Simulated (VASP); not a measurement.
Method: r2SCAN meta-GGA, VASP's PBE PAW potentials (set 64) (plane waves; VASP 6.6.1).

A VASP calculation is set up with these files.

**INCAR**
```
SYSTEM = Sc
PREC = Accurate
ENCUT = 480
EDIFF = 1E-7
NELM = 100
ALGO = Normal
LREAL = .FALSE.
LASPH = .TRUE.
ISMEAR = 1
SIGMA = 0.1
METAGGA = R2SCAN
LMIXTAU = .TRUE.
LMAXMIX = 4
LWAVE = .FALSE.
LCHARG = .FALSE.
ISIF = 3
IBRION = 2
NSW = 40
EDIFFG = -0.01
PSTRESS = 300
```

KPOINTS:
```
Automatic mesh
0
G
  12 12 8
```

### POSCAR
```
Sc
1.0
  1.6659464631  -2.8855038285   0.0000000000
  1.6659464631   2.8855038285   0.0000000000
  0.0000000000   0.0000000000   5.1874672410
Sc
2
Cartesian
  1.6659464631   0.9618365332   1.2968668103
  1.6659464631  -0.9618365332   3.8906004308
```

POTCAR, in this order: Sc_sv (PBE.64 set). Program: vasp_std.

The run wrote:

### OSZICAR
```
...
DAV:  16    -0.218838381664E+02   -0.16122E-05   -0.75383E-08  1663   0.676E-03    0.995E-04
DAV:  17    -0.218838367934E+02    0.13730E-05   -0.90552E-08  1558   0.650E-03    0.425E-04
DAV:  18    -0.218838376344E+02   -0.84090E-06   -0.59520E-08  1523   0.480E-03    0.347E-04
DAV:  19    -0.218838375040E+02    0.13039E-06   -0.17346E-08  1530   0.347E-03    0.203E-04
DAV:  20    -0.218838374581E+02    0.45832E-07   -0.67272E-09  1509   0.229E-03
   3 F= -.14905341E+02 E0= -.14905513E+02  d E =-.153231E+01
       N       E                     dE             d eps       ncg     rms          rms(c)
DAV:   1    -0.218699697816E+02    0.13868E-01   -0.60441E+00  2850   0.402E+01    0.361E+00
DAV:   2    -0.217004949313E+02    0.16947E+00   -0.44959E-01  3594   0.112E+01    0.102E+00
DAV:   3    -0.216827462873E+02    0.17749E-01   -0.93216E-02  3596   0.397E+00    0.492E-01
DAV:   4    -0.216825969231E+02    0.14936E-03   -0.95423E-03  3649   0.142E+00    0.192E-01
DAV:   5    -0.216819638471E+02    0.63308E-03   -0.14275E-02  2906   0.164E+00    0.902E-02
DAV:   6    -0.216828939126E+02   -0.93007E-03   -0.27875E-03  3334   0.751E-01    0.136E-02
DAV:   7    -0.216828923463E+02    0.15663E-05   -0.10099E-04  4179   0.156E-01    0.480E-03
DAV:   8    -0.216828927062E+02   -0.35988E-06   -0.51094E-06  4399   0.308E-02    0.191E-03
DAV:   9    -0.216828914283E+02    0.12779E-05   -0.10228E-06  3039   0.137E-02    0.960E-04
DAV:  10    -0.216828922703E+02   -0.84202E-06   -0.83763E-07  3466   0.132E-02    0.101E-03
DAV:  11    -0.216828918197E+02    0.45063E-06   -0.10054E-07  1537   0.508E-03    0.122E-04
DAV:  12    -0.216828919171E+02   -0.97383E-07   -0.17259E-08  1488   0.341E-03
   4 F= -.14922771E+02 E0= -.14922905E+02  d E =-.154974E+01
       N       E                     dE             d eps       ncg     rms          rms(c)
DAV:   1    -0.216453630227E+02    0.37529E-01   -0.28129E-01  2850   0.874E+00    0.776E-01
DAV:   2    -0.216374523564E+02    0.79107E-02   -0.21180E-02  3606   0.244E+00    0.217E-01
DAV:   3    -0.216366934439E+02    0.75891E-03   -0.43099E-03  3603   0.856E-01    0.103E-01
DAV:   4    -0.216366565007E+02    0.36943E-04   -0.47656E-04  3635   0.314E-01    0.395E-02
DAV:   5    -0.216367011715E+02   -0.44671E-04   -0.69759E-04  2906   0.362E-01    0.197E-02
DAV:   6    -0.216367211936E+02   -0.20022E-04   -0.12353E-04  3620   0.162E-01    0.279E-03
DAV:   7    -0.216367198533E+02    0.13403E-05   -0.25393E-06  4280   0.243E-02    0.161E-03
DAV:   8    -0.216367199250E+02   -0.71711E-07   -0.46933E-07  2648   0.109E-02
   5 F= -.14922619E+02 E0= -.14922715E+02  d E =-.154959E+01
       N       E                     dE             d eps       ncg     rms          rms(c)
DAV:   1    -0.216397714348E+02   -0.30516E-02   -0.13084E+00  3375   0.256E+01    0.715E-01
DAV:   2    -0.216388574189E+02    0.91402E-03   -0.99351E-02  4065   0.505E+00    0.460E-01
DAV:   3    -0.216364987839E+02    0.23586E-02   -0.82264E-03  4600   0.200E+00    0.543E-02
DAV:   4    -0.216361697396E+02    0.32904E-03   -0.21266E-03  3835   0.672E-01    0.294E-02
DAV:   5    -0.216359578552E+02    0.21188E-03   -0.18621E-04  3747   0.198E-01    0.173E-02
DAV:   6    -0.216360045764E+02   -0.46721E-04   -0.61405E-05  4058   0.146E-01    0.748E-03
DAV:   7    -0.216359574271E+02    0.47149E-04   -0.53281E-05  3573   0.127E-01    0.199E-03
DAV:   8    -0.216359600906E+02   -0.26635E-05   -0.19761E-06  4175   0.264E-02    0.153E-03
DAV:   9    -0.216359605196E+02   -0.42902E-06   -0.11017E-06  3442   0.169E-02    0.266E-04
DAV:  10    -0.216359625564E+02   -0.20368E-05   -0.13371E-07  1593   0.599E-03    0.395E-04
DAV:  11    -0.216359619874E+02    0.56906E-06   -0.25225E-08  1467   0.453E-03    0.140E-04
DAV:  12    -0.216359616231E+02    0.36424E-06   -0.84036E-09  1446   0.158E-03    0.117E-04
DAV:  13    -0.216359618571E+02   -0.23400E-06   -0.76164E-09  1446   0.190E-03    0.120E-04
DAV:  14    -0.216359618215E+02    0.35628E-07   -0.24742E-09  1446   0.118E-03
   6 F= -.14927205E+02 E0= -.14927433E+02  d E =-.458579E-02
       N       E                     dE             d eps       ncg     rms          rms(c)
DAV:   1    -0.216355379610E+02    0.42390E-03   -0.13737E+00  3368   0.263E+01    0.735E-01
DAV:   2    -0.216345785545E+02    0.95941E-03   -0.10453E-01  4023   0.519E+00    0.473E-01
DAV:   3    -0.216319982819E+02    0.25803E-02   -0.88340E-03  4632   0.208E+00    0.565E-02
DAV:   4    -0.216316577116E+02    0.34057E-03   -0.22153E-03  3919   0.690E-01    0.297E-02
DAV:   5    -0.216314245610E+02    0.23315E-03   -0.20078E-04  3716   0.207E-01    0.174E-02
DAV:   6    -0.216314764259E+02   -0.51865E-04   -0.59665E-05  3883   0.146E-01    0.710E-03
DAV:   7    -0.216314227915E+02    0.53634E-04   -0.51545E-05  3576   0.127E-01    0.225E-03
DAV:   8    -0.216314267355E+02   -0.39440E-05   -0.18246E-06  4269   0.254E-02    0.144E-03
DAV:   9    -0.216314274004E+02   -0.66484E-06   -0.10049E-06  3467   0.163E-02    0.255E-04
DAV:  10    -0.216314302709E+02   -0.28705E-05   -0.15043E-07  1733   0.605E-03    0.387E-04
DAV:  11    -0.216314293613E+02    0.90961E-06   -0.23403E-08  1467   0.430E-03    0.143E-04
DAV:  12    -0.216314289647E+02    0.39657E-06   -0.74605E-09  1453   0.152E-03    0.120E-04
DAV:  13    -0.216314292777E+02   -0.31306E-06   -0.58739E-09  1446   0.178E-03    0.101E-04
DAV:  14    -0.216314291451E+02    0.13261E-06   -0.20098E-09  1446   0.105E-03    0.354E-05
DAV:  15    -0.216314291409E+02    0.42919E-08   -0.11164E-09  1446   0.736E-04
   7 F= -.14928989E+02 E0= -.14929144E+02  d E =-.637038E-02
       N       E                     dE             d eps       ncg     rms          rms(c)
DAV:   1    -0.217436904502E+02   -0.11226E+00   -0.94700E-01  2922   0.164E+01    0.140E+00
DAV:   2    -0.217174134309E+02    0.26277E-01   -0.73476E-02  3293   0.442E+00    0.391E-01
DAV:   3    -0.217149593507E+02    0.24541E-02   -0.14426E-02  3669   0.159E+00    0.185E-01
DAV:   4    -0.217144778298E+02    0.48152E-03   -0.17017E-03  3285   0.571E-01    0.651E-02
DAV:   5    -0.217148946954E+02   -0.41687E-03   -0.24632E-03  2871   0.671E-01    0.359E-02
DAV:   6    -0.217148984803E+02   -0.37849E-05   -0.38041E-04  3653   0.283E-01    0.588E-03
DAV:   7    -0.217148990478E+02   -0.56749E-06   -0.71125E-06  3864   0.394E-02    0.328E-03
DAV:   8    -0.217149009899E+02   -0.19421E-05   -0.24200E-06  3713   0.231E-02    0.866E-04
DAV:   9    -0.217149019142E+02   -0.92429E-06   -0.19071E-07  2106   0.739E-03    0.368E-04
DAV:  10    -0.217149017942E+02    0.12002E-06   -0.29207E-08  1474   0.457E-03    0.224E-04
DAV:  11    -0.217149016814E+02    0.11279E-06   -0.24798E-08  1432   0.380E-03    0.190E-04
DAV:  12    -0.217149017133E+02   -0.31935E-07   -0.11671E-08  1425   0.322E-03
   8 F= -.14928683E+02 E0= -.14928848E+02  d E =0.306428E-03
       N       E                     dE             d eps       ncg     rms          rms(c)
DAV:   1    -0.216774061855E+02    0.37495E-01   -0.29934E-01  2978   0.918E+00    0.796E-01
DAV:   2    -0.216690245470E+02    0.83816E-02   -0.22674E-02  3221   0.244E+00    0.222E-01
DAV:   3    -0.216682368069E+02    0.78774E-03   -0.45081E-03  3685   0.887E-01    0.107E-01
DAV:   4    -0.216681807445E+02    0.56062E-04   -0.50844E-04  3255   0.317E-01    0.406E-02
DAV:   5    -0.216682334254E+02   -0.52681E-04   -0.76653E-04  2906   0.377E-01    0.215E-02
DAV:   6    -0.216682623552E+02   -0.28930E-04   -0.12796E-04  3446   0.162E-01    0.369E-03
DAV:   7    -0.216682604203E+02    0.19349E-05   -0.44994E-06  3908   0.318E-02    0.135E-03
DAV:   8    -0.216682606695E+02   -0.24919E-06   -0.36127E-07  2967   0.835E-03    0.324E-04
DAV:   9    -0.216682602054E+02    0.46411E-06   -0.35714E-08  1439   0.373E-03    0.378E-04
DAV:  10    -0.216682603756E+02   -0.17024E-06   -0.99129E-09  1425   0.259E-03    0.147E-04
DAV:  11    -0.216682604279E+02   -0.52321E-07   -0.91666E-09  1425   0.209E-03
   9 F= -.14929427E+02 E0= -.14929588E+02  d E =-.438379E-03
```

### OUTCAR
```
------------------------ aborting loop because EDIFF is reached ----------------------------------------
  FORCE on cell =-STRESS in cart. coord.  units (eV):
  Direction    XX          YY          ZZ          XY          YZ          ZX
  --------------------------------------------------------------------------------------
  Total        6.7390772      6.7390765      6.7346679      0.0000000     -0.0000000      0.0000000
  in kB      300.0108749    300.0108407    299.8145785      0.0000000     -0.0000000      0.0000000
  external PRESSURE =      -0.0545686 kB  Pullay stress =     300.0000000 kB
  volume of cell :       35.99
      direct lattice vectors                 reciprocal lattice vectors
     1.508197686 -2.612274871 -0.000000000     0.331521527 -0.191404054 -0.000000000
     1.508197686  2.612274871 -0.000000000     0.331521527  0.191404054 -0.000000000
     0.000000000 -0.000000000  4.567377196     0.000000000  0.000000000  0.218944037
 POSITION                                       TOTAL-FORCE (eV/Angst)
 -----------------------------------------------------------------------------------
      1.50820      0.87076      1.14184        -0.000000     -0.000000     -0.000000
      1.50820     -0.87076      3.42553         0.000000      0.000000      0.000000
 -----------------------------------------------------------------------------------
    total drift:                                0.000000      0.000611     -0.000015
  FREE ENERGIE OF THE ION-ELECTRON SYSTEM (eV)
  ---------------------------------------------------
  free  energy   TOTEN  =       -21.6682604279 eV

  energy  without entropy=      -21.6687428391  energy(sigma->0) =      -21.66842123
  enthalpy is  TOTEN    =       -14.9294274888 eV   P V=        6.7388329392

 reached required accuracy - stopping structural energy minimisation
```
(Selected blocks of OUTCAR.)

CONTCAR:
```
Sc
   1.00000000000000
     1.5081976858354591   -2.6122748709507086   -0.0000000000000000
     1.5081976858354591    2.6122748709507086   -0.0000000000000000
     0.0000000000000000   -0.0000000000000000    4.5673771963141911
  Sc
     2
Direct
     0.3333330000000032    0.6666669999999968    0.2500000000000000
     0.6666669999999968    0.3333330000000032    0.7500000000000000
```

Energy and stress use the plane-wave basis of the starting cell.

The compound is Sc in the hcp structure. This run relaxes it under an external pressure of 30 GPa, where real scandium is no longer hcp but has an incommensurate host–guest structure, so the relaxed cell is that of hcp held beyond its range of stability. Symmetry was kept, so distortions that lower it aren't found.
